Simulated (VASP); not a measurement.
VASP runs on Ni2Ge (space group P6_3/mmc) share one base input (PBEsol GGA, plane waves, VASP's PBE PAW potentials (set 64)) and change the settings named in each case.

**INCAR**
```
SYSTEM  =  Ni2Ge
PREC  =  Accurate; ENCUT  =  300; LREAL  =  .FALSE.
LASPH  =  .TRUE.
EDIFF  =  1E-6; NELM  =  100; ALGO  =  Normal
LMAXMIX  =  4
ISMEAR  =  0; SIGMA  =  0.272
GGA  =  PS
ISIF  =  2
LWAVE  =  .FALSE.; LCHARG  =  .FALSE.
```

**POSCAR**
```
Ni2Ge
1
    3.9798100000     0.0000000000     0.0000000000
   -1.9899050000     3.4466170000     0.0000000000
    0.0000000000     0.0000000000     5.0238800000
Ni Ge
4 2
Direct
  0.6666670000   0.3333330000   0.2500000000
  0.3333330000   0.6666670000   0.7500000000
  0.0000000000   0.0000000000   0.0000000000
  0.0000000000   0.0000000000   0.5000000000
  0.6666670000   0.3333330000   0.7500000000
  0.3333330000   0.6666670000   0.2500000000
```

### KPOINTS
```
kpoints
0
G
 9 9 6
0 0 0
```

POTCAR, in this order: Ni Ge_d (PBE.64 set). Program: vasp_std.

| change | E(σ→0) (eV/atom) | pressure (GPa) | −TS (eV) |
|---|---|---|---|
| base run | -6.0838 | -1.79 | -0.1259 |
| GGA removed, POTCAR Ni Ge_d (LDA.64 set) | -6.4739 | -7.76 | -0.1249 |
| GGA_COMPAT = .FALSE., LNONCOLLINEAR = .TRUE., LSORBIT = .TRUE., MAGMOM = 0.0 0.0 0.0 0.0 0.0 0.0 0.0 0.0 0.0 0.0 0.0 0.0 0.0 0.0 0.0 0.0 0.0 0.0, program vasp_ncl | -6.0918 | -1.76 | -0.1260 |
| KPOINTS 1×1×1 Γ-centred mesh | -3.9259 | 27.90 | -0.3350 |
 Energies of different potentials or functionals have different zeros.  At 300 eV the pressure can carry a Pulay error.

Left out are runs that ran out of time, are held back, or changed the cell or the kind of run, fixed moments of cells without a moment, rows past the twelfth, gaps on odd meshes, pressures of charged cells and columns that move by less than the noise.

The structure comes from a computed database's Ni2Ge entry; how it stands against other phases isn't given here. The cell was not relaxed at this level.
